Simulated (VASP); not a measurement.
# A slab model of 1T-GeClI monolayer, part 3 of 3

How does 1T-GeClI monolayer behave as a surface?

VASP 6.6.1; PBE; plane waves and PAW (I, Ge, Cl).

So far. Step 3 (Potential and states of the slab): The vacuum level lies 6.89 eV above the highest filled level at the upper face; the two faces differ by 0.66 eV, the step that the slab's dipole of 0.054 e·Å makes. Step 4 (The slab in a field, field -0.1): Energy at zero smearing: -9.49522 eV.

**5. The slab in a field, field 0.1**

File INCAR:

```
SYSTEM = GeICl
PREC = Normal
ENCUT = 300
EDIFF = 1E-06
NELM = 120
ISMEAR = -1
SIGMA = 0.05
LREAL = .FALSE.
ALGO = Fast
GGA = PE
NBANDS = 15
LORBIT = 11
LWAVE = .FALSE.
LCHARG = .FALSE.
KPAR = 2
IDIPOL = 3
LDIPOL = .TRUE.
DIPOL = 0.5 0.5 0.504
EFIELD = 0.1
LVHAR = .TRUE.
```

File POSCAR:

```
GeICl
1.0
    4.1332432527      0.0000000000      0.0000000000
   -2.0666216263      3.5794936568      0.0000000000
    0.0000000000      0.0000000000     20.3008001343
I Ge Cl
1 1 1
Direct
    0.6666666667      0.3333333333      0.4219387722
    0.0000000000      0.0000000000      0.5125364027
    0.3333333333      0.6666666667      0.5781338294
```

File KPOINTS:

```
Automatic mesh
0
Gamma
12 12 1
0 0 0
```

Potentials, in the order of the species: I, Ge and Cl (PBE family, release 64).

Run with:

```console
$ mpirun -np 2 vasp_std
```

What it wrote:

```text
[... set-up lines as in an earlier step ...]
 entering main loop
       N       E                     dE             d eps       ncg     rms          rms(c)
DAV:   1     0.114965554428E+03    0.11497E+03   -0.43030E+03   570   0.545E+02
DAV:   2     0.630383668840E+01   -0.10866E+03   -0.10288E+03   955   0.128E+02
DAV:   3    -0.943733001512E+01   -0.15741E+02   -0.15624E+02   689   0.614E+01
DAV:   4    -0.981768762490E+01   -0.38036E+00   -0.38006E+00   720   0.121E+01
DAV:   5    -0.982433730712E+01   -0.66497E-02   -0.66495E-02   836   0.162E+00    0.509E+00
RMM:   6    -0.950976455025E+01    0.31457E+00   -0.46783E-01   667   0.294E+00    0.298E+00
RMM:   7    -0.950506232661E+01    0.47022E-02   -0.12605E-01   679   0.154E+00    0.134E+00
RMM:   8    -0.950458541214E+01    0.47691E-03   -0.15378E-02   734   0.759E-01    0.165E-01
RMM:   9    -0.950489916311E+01   -0.31375E-03   -0.15387E-03   768   0.258E-01    0.944E-02
RMM:  10    -0.950555139488E+01   -0.65223E-03   -0.67254E-04   694   0.160E-01    0.610E-02
RMM:  11    -0.950558860459E+01   -0.37210E-04   -0.16513E-04   765   0.782E-02    0.135E-02
RMM:  12    -0.950569215596E+01   -0.10355E-03   -0.39808E-05   730   0.392E-02    0.103E-02
RMM:  13    -0.950585189038E+01   -0.15973E-03   -0.45152E-05   692   0.327E-02    0.562E-03
RMM:  14    -0.950589254151E+01   -0.40651E-04   -0.16410E-05   658   0.173E-02    0.307E-03
RMM:  15    -0.950592095173E+01   -0.28410E-04   -0.71817E-06   663   0.117E-02    0.210E-03
RMM:  16    -0.950593171095E+01   -0.10759E-04   -0.24389E-06   606   0.662E-03    0.222E-03
RMM:  17    -0.950594762546E+01   -0.15915E-04   -0.15498E-06   584   0.478E-03    0.864E-04
RMM:  18    -0.950594840032E+01   -0.77486E-06   -0.25622E-07   421   0.236E-03
   1 F= -.95059484E+01 E0= -.95059484E+01  d E =-.320956E-10
```

Wall time 19 s (2 MPI ranks of AMD EPYC 7R43, shared host); peak memory 0.31 GiB.

From OUTCAR (step 5):

```text
   NELECT =      18.0000    total number of electrons

 dipolmoment           0.000000      0.000000      0.092684 electrons x Angstroem

 E-fermi :  -2.8377

 k-point     1 :       0.0000    0.0000    0.0000
  band No.  band energies     occupation
    ...
      5      -6.0288      2.00000
      6      -5.4760      2.00000
      7      -4.5675      2.00000
      8      -4.3110      2.00000
      9      -4.3110      2.00000
     10      -1.4455      0.00000
     11      -0.5461      0.00000
     12      -0.5460      0.00000
     13       1.9391      0.00000
     14       2.2054      0.00000
    ...

  Total       -0.0615325     -0.0615325     -0.0763269     -0.0000000      0.0000000      0.0000000
  in kB       -0.3282383     -0.3282383     -0.4071576     -0.0000000      0.0000000      0.0000000
  external PRESSURE =      -0.3545447 kB  Pullay stress =       0.0000000 kB

 POSITION                                       TOTAL-FORCE (eV/Angst)
 -----------------------------------------------------------------------------------
      2.06662      1.19316      8.56569        -0.000000      0.000000      0.020213
      0.00000      0.00000     10.40490         0.000000      0.000000     -0.056101
     -0.00000      2.38633     11.73658        -0.000000     -0.000000      0.035888
 -----------------------------------------------------------------------------------
    total drift:                                0.000003      0.000003      0.001637

  FREE ENERGIE OF THE ION-ELECTRON SYSTEM (eV)
  ---------------------------------------------------
  free  energy   TOTEN  =        -9.5059484003 eV

  energy  without entropy=       -9.5059484003  energy(sigma->0) =       -9.50594840

 vacuum level on the upper side and lower side of the slab         2.133         2.932

[... 8 parts as in an earlier step ...]

[... 9 further parts left out ...]
```

This step gave:

```
free energy (TOTEN)            : -9.506 eV
Fermi energy                   : -2.838 eV
dipole moment                  : 0, 0, 0.09268 e·Å
gap on the k-mesh              : 2.564 eV
least direct gap on the k-mesh : 2.865 eV
```

Zero at the Fermi level. Table of planar average of the electrostatic potential by height:

```
height (Å)  planar average of the electrostatic potential (eV)
         0                                                5.37
         1                                                5.71
         2                                                5.61
         3                                                5.51
         4                                                5.41
         5                                                5.31
         6                                                5.19
         7                                                4.61
         8                                               -5.24
         9                                               -8.66
        10                                               -3.37
        11                                               -3.55
        12                                               -4.47
        13                                                5.17
        14                                                5.54
        15                                                5.46
        16                                                5.36
        17                                                5.26
        18                                                5.16
        19                                                5.06
        20                                                5.02
```

Force by atom:

```
atom  x (eV/Å)  y (eV/Å)  z (eV/Å)    size
  I1    0.0000    0.0000    0.0202  0.0202
 Ge2    0.0000    0.0000   -0.0561  0.0561
 Cl3    0.0000    0.0000    0.0359  0.0359
```

Energy at zero smearing: -9.50595 eV.

**6. Derived quantities**

This step: slab, PBE; plane waves and PAW (VASP 6.6.1).

No new run; the numbers come from the runs before.

Numbers from this step:

```
polarisability per area of the slab or monolayer : 0.3849 Å
ionisation potential at the upper face           : 6.894 eV
```

VASP counts both for electrons: a positive EFIELD is a field along -c, and a positive dipole, in electrons times A, points along -c. Field, by row:

```csv
EFIELD (eV/Å),dipole along z (e Å),energy change (eV)
-0.1,0.01359,0.003376
0,0.05355,0
0.1,0.09268,-0.00735
```

The polarisability is the slope of the dipole against the field, as a volume for each unit of area.

**7. Slab, other settings: ISYM = -1**

This step: PBE; plane waves and PAW (I, Ge, Cl) (VASP 6.6.1).

The run is repeated with some settings moved, to see what they change.

Edit INCAR of step 5 so:

```diff
@@ -3,3 +3,3 @@
 ENCUT = 300
-EDIFF = 1E-06
+EDIFF = 1E-05
 NELM = 120
@@ -18,3 +18,4 @@
 DIPOL = 0.5 0.5 0.504
-EFIELD = 0.1
 LVHAR = .TRUE.
+LVACPOTAV = .TRUE.
+ISYM = -1
```

POSCAR is that of step 5.

KPOINTS is that of step 5.

Run with:

```console
$ mpirun -np 2 vasp_std
```

What it wrote:

```text
[... set-up lines as in an earlier step ...]
 entering main loop
       N       E                     dE             d eps       ncg     rms          rms(c)
DAV:   1     0.114661668587E+03    0.11466E+03   -0.42752E+03  4328   0.545E+02
DAV:   2     0.640195864825E+01   -0.10826E+03   -0.10226E+03  7141   0.128E+02
DAV:   3    -0.941431818204E+01   -0.15816E+02   -0.15679E+02  5090   0.612E+01
DAV:   4    -0.977740111893E+01   -0.36308E+00   -0.36267E+00  5579   0.119E+01
DAV:   5    -0.978422084225E+01   -0.68197E-02   -0.68196E-02  6187   0.163E+00    0.494E+00
RMM:   6    -0.949871226394E+01    0.28551E+00   -0.44894E-01  4891   0.289E+00    0.301E+00
RMM:   7    -0.949890044162E+01   -0.18818E-03   -0.12710E-01  5055   0.155E+00    0.127E+00
RMM:   8    -0.949796412513E+01    0.93632E-03   -0.16478E-02  5340   0.761E-01    0.164E-01
RMM:   9    -0.949796025265E+01    0.38725E-05   -0.13522E-03  5748   0.248E-01    0.762E-02
RMM:  10    -0.949829450710E+01   -0.33425E-03   -0.51883E-04  5424   0.140E-01    0.357E-02
RMM:  11    -0.949838502339E+01   -0.90516E-04   -0.11281E-04  5497   0.689E-02    0.103E-02
RMM:  12    -0.949849643162E+01   -0.11141E-03   -0.38778E-05  4777   0.380E-02    0.430E-03
RMM:  13    -0.949852788966E+01   -0.31458E-04   -0.12998E-05  3870   0.201E-02    0.322E-03
RMM:  14    -0.949856153260E+01   -0.33643E-04   -0.68090E-06  3837   0.134E-02    0.209E-03
RMM:  15    -0.949858916293E+01   -0.27630E-04   -0.54090E-06  3965   0.105E-02    0.110E-03
RMM:  16    -0.949860292623E+01   -0.13763E-04   -0.21535E-06  3375   0.652E-03    0.732E-04
RMM:  17    -0.949860821896E+01   -0.52927E-05   -0.34117E-07  2350   0.430E-03
 [... a notice as in an earlier step ...]

   1 F= -.94986082E+01 E0= -.94986082E+01  d E =-.883886E-10
```

The job ended after 1.7 min (2 MPI ranks; peak memory 0.77 GiB; 3.3 min of CPU time).

From OUTCAR (step 7):

```text
   k-points           NKPTS =    144   k-points in BZ     NKDIM =    144   number of bands    NBANDS=     15

   NELECT =      18.0000    total number of electrons

 dipolmoment           0.000000      0.000000      0.052997 electrons x Angstroem

 E-fermi :  -2.9101

 k-point     1 :       0.0000    0.0000    0.0000
  band No.  band energies     occupation
    ...
      5      -6.0300      2.00000
      6      -5.4770      2.00000
      7      -4.5954      2.00000
      8      -4.3394      2.00000
      9      -4.3394      2.00000
     10      -1.4633      0.00000
     11      -0.5630      0.00000
     12      -0.5630      0.00000
     13       1.7131      0.00000
     14       2.4277      0.00000
    ...

  Total       -0.0711841     -0.0727718     -0.0710280     -0.0013742      0.0000056     -0.0000097
  in kB       -0.3797239     -0.3881931     -0.3788913     -0.0073305      0.0000300     -0.0000515
  external PRESSURE =      -0.3822694 kB  Pullay stress =       0.0000000 kB

 POSITION                                       TOTAL-FORCE (eV/Angst)
 -----------------------------------------------------------------------------------
      2.06662      1.19316      8.56569         0.000006     -0.000003      0.004410
      0.00000      0.00000     10.40490         0.000003     -0.000002     -0.017650
     -0.00000      2.38633     11.73658        -0.000009      0.000005      0.013240
 -----------------------------------------------------------------------------------
    total drift:                               -0.000007      0.000005      0.002653

  FREE ENERGIE OF THE ION-ELECTRON SYSTEM (eV)
  ---------------------------------------------------
  free  energy   TOTEN  =        -9.4986082190 eV

  energy  without entropy=       -9.4986082189  energy(sigma->0) =       -9.49860822

 vacuum level on the upper side and lower side of the slab         2.864         2.208

[... 5 parts as in an earlier step ...]

[... 8 further parts left out ...]
```

ISYM = -1 switches symmetry off, which costs time and should not change a single point.

Numbers from this step:

```yaml
electronic_cycles: 17
free_energy_toten: -9.499 eV
fermi_energy: -2.910 eV
dipole_moment: 0, 0, 0.05300 e·Å
vacuum_levels: 2.864, 2.208 eV
gap_on_the_k_mesh: 2.565 eV
least_direct_gap_on_the_k_mesh: 2.876 eV
```

Settings moved on purpose: ISYM = -1.

Against the run that it repeats, EDIFF and NBANDS also differ.

The two runs compared:

```
                    quantity  this run  the run it repeats  difference
energy at zero smearing (eV)   -9.4986             -9.4986     -9.4e-6
    free energy (TOTEN) (eV)   -9.4986             -9.4986     -9.4e-6
           Fermi energy (eV)   -2.9101             -2.9108      7.0e-4
           electronic cycles        17                  19          -2
```

The energy stays within 0.1 meV an atom.

**8. Results**

| Quantity | Value |
| --- | --- |
| ionisation potential of the clean slab | 6.89 eV |
| polarisability per area of the slab or monolayer | 0.385 Å |

What this shows: The ionisation potential is 6.89 eV at the upper face and 6.24 eV at the lower. The atom that ends on top (Cl) moved outwards by 0.44 Å, counted from the mean of all atoms. Semilocal band edges put the ionisation potential too low and the gap too small. Spin-orbit coupling is left out, which matters for the heavy elements here. The slab has a gap, so the level below the vacuum is counted from the highest filled level.

[Lines on the potential files, build, host, timing and source positions are cut from VASP's logs without a mark.]

[Logs are printed without paths, hosts, clocks, repeated set-up lines and the standing remarks that a program may print on its own settings, such as how far it seeks lower states.]

[Hosts, paths, dates, database ids (printed as entryN), source tags and the programs' standing remarks are cut or masked in the printed files.]

[Runs that stopped without an error message from VASP are left out.]

[In band tables of VASP the shares of atoms and orbitals are scaled to a sum of 1 inside the atoms' spheres.]
